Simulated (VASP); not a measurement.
OSZICAR of a VASP run on CdI$_{2}$ (atoms displaced from the space group 164 structure):

**OSZICAR**
```
       N       E                     dE             d eps       ncg     rms          rms(c)
DAV:   1    -0.979062596628E+04   -0.97906E+04   -0.26260E+04   492   0.937E+02
DAV:   2    -0.102037255058E+05   -0.41310E+03   -0.40487E+03   554   0.249E+02
DAV:   3    -0.102343629572E+05   -0.30637E+02   -0.30405E+02   520   0.647E+01
DAV:   4    -0.102352088794E+05   -0.84592E+00   -0.84541E+00   542   0.120E+01
DAV:   5    -0.236005114134E+02    0.10212E+05   -0.42903E+01   460   0.396E+01    0.173E+01
DAV:   6    -0.230541121882E+02    0.54640E+00   -0.34272E+00   496   0.874E+00    0.125E+01
DAV:   7    -0.229666529796E+02    0.87459E-01   -0.95175E-01   554   0.370E+00    0.882E+00
DAV:   8    -0.229717556715E+02   -0.51027E-02   -0.13457E-01   512   0.142E+00    0.566E+00
DAV:   9    -0.229609225290E+02    0.10833E-01   -0.12424E-02   522   0.549E-01    0.322E+00
DAV:  10    -0.229551786760E+02    0.57439E-02   -0.54136E-03   490   0.324E-01    0.179E+00
DAV:  11    -0.229533724790E+02    0.18062E-02   -0.23501E-03   506   0.193E-01    0.976E-01
DAV:  12    -0.229527259411E+02    0.64654E-03   -0.61334E-04   490   0.117E-01    0.549E-01
DAV:  13    -0.229524093189E+02    0.31662E-03   -0.20240E-04   538   0.852E-02    0.316E-01
DAV:  14    -0.229522215193E+02    0.18780E-03   -0.10083E-04   498   0.719E-02    0.185E-01
DAV:  15    -0.229520928471E+02    0.12867E-03   -0.64525E-05   506   0.605E-02    0.109E-01
DAV:  16    -0.229519945071E+02    0.98340E-04   -0.41365E-05   546   0.478E-02    0.667E-02
DAV:  17    -0.229519146133E+02    0.79894E-04   -0.28593E-05   554   0.386E-02    0.415E-02
DAV:  18    -0.229518481893E+02    0.66424E-04   -0.20911E-05   578   0.335E-02    0.276E-02
DAV:  19    -0.229517923472E+02    0.55842E-04   -0.15313E-05   522   0.320E-02    0.199E-02
DAV:  20    -0.229517453798E+02    0.46967E-04   -0.12320E-05   514   0.271E-02    0.154E-02
DAV:  21    -0.229517059252E+02    0.39455E-04   -0.10449E-05   532   0.241E-02    0.130E-02
DAV:  22    -0.229516727889E+02    0.33136E-04   -0.78362E-06   458   0.227E-02    0.112E-02
DAV:  23    -0.229516450707E+02    0.27718E-04   -0.74039E-06   532   0.210E-02    0.104E-02
DAV:  24    -0.229516217951E+02    0.23276E-04   -0.50749E-06   426   0.191E-02    0.909E-03
DAV:  25    -0.229516022996E+02    0.19496E-04   -0.47469E-06   444   0.167E-02    0.830E-03
DAV:  26    -0.229515860186E+02    0.16281E-04   -0.37996E-06   412   0.151E-02    0.749E-03
DAV:  27    -0.229515723910E+02    0.13628E-04   -0.31360E-06   388   0.136E-02    0.687E-03
DAV:  28    -0.229515609998E+02    0.11391E-04   -0.24834E-06   410   0.119E-02    0.636E-03
DAV:  29    -0.229515514703E+02    0.95296E-05   -0.21049E-06   356   0.106E-02    0.577E-03
DAV:  30    -0.229515434954E+02    0.79748E-05   -0.16962E-06   356   0.973E-03    0.525E-03
DAV:  31    -0.229515368308E+02    0.66646E-05   -0.14856E-06   356   0.885E-03    0.483E-03
DAV:  32    -0.229515312552E+02    0.55757E-05   -0.11046E-06   314   0.791E-03    0.426E-03
DAV:  33    -0.229515265853E+02    0.46699E-05   -0.11698E-06   340   0.714E-03    0.403E-03
DAV:  34    -0.229515226880E+02    0.38973E-05   -0.79555E-07   292   0.684E-03    0.357E-03
DAV:  35    -0.229515194297E+02    0.32583E-05   -0.85548E-07   324   0.581E-03    0.345E-03
DAV:  36    -0.229515167113E+02    0.27184E-05   -0.56640E-07   290   0.533E-03    0.303E-03
DAV:  37    -0.229515144313E+02    0.22800E-05   -0.55001E-07   292   0.499E-03    0.279E-03
DAV:  38    -0.229515125287E+02    0.19026E-05   -0.45313E-07   290   0.440E-03    0.256E-03
DAV:  39    -0.229515109382E+02    0.15905E-05   -0.40794E-07   284   0.396E-03    0.237E-03
DAV:  40    -0.229515096090E+02    0.13292E-05   -0.33694E-07   290   0.361E-03    0.216E-03
DAV:  41    -0.229515084968E+02    0.11122E-05   -0.30451E-07   284   0.332E-03    0.198E-03
DAV:  42    -0.229515075688E+02    0.92797E-06   -0.26046E-07   290   0.303E-03
   1 F= -.22951508E+02 E0= -.22951508E+02  d E =-.158364E-46
```

### Question
Which electronic solver shows in the log?

### Answer
It is blocked Davidson (ALGO = Normal, or the opening steps of other solvers). The INCAR had ALGO = Normal.

### Question
Can the final energy be trusted as converged?

### Answer
Self-consistency was reached. It stopped with EDIFF = 1E-6, NELM = 100 (PBE0 hybrid, plane waves, VASP's PBE PAW potentials (set 64)).

The structure comes from a computed database's CdI2 entry; how it stands against other phases isn't given here. The cell was not relaxed at this level. The k-mesh is coarse (spacing up to 0.56 per Å, 2π included), so the numbers may not be converged in it.
